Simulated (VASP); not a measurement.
Energy against volume of TlCl (CsCl type). Level of theory: SCAN meta-GGA, VASP's PBE PAW potentials (set 64) (plane waves; VASP). Run with 520 eV cut-off, 7×7×7 Γ-centred mesh, Gaussian smearing of 0.050 eV, potentials Tl_d Cl.

```json
[
 {"V (Å³/atom)": "27.049", "E (eV/atom)": "-41.21217"},
 {"V (Å³/atom)": "27.886", "E (eV/atom)": "-41.21504"},
 {"V (Å³/atom)": "28.722", "E (eV/atom)": "-41.21343"},
 {"V (Å³/atom)": "29.559", "E (eV/atom)": "-41.20798"}
]
```

### Question
Fit these four points and predict the energy of the run at 26.212 Å³/atom.

### Answer
A cubic in V^(−2/3), the third-order Birch-Murnaghan form, passes through the four points with V0 = 27.98 Å³/atom and B0 = 28 GPa, and gives -41.2041 eV/atom there. The run gave -41.2036 eV/atom, +0.5 meV/atom from the fit; all five points give B0 = 29 GPa.

The compound is TlCl in the CsCl type structure. It was relaxed first.
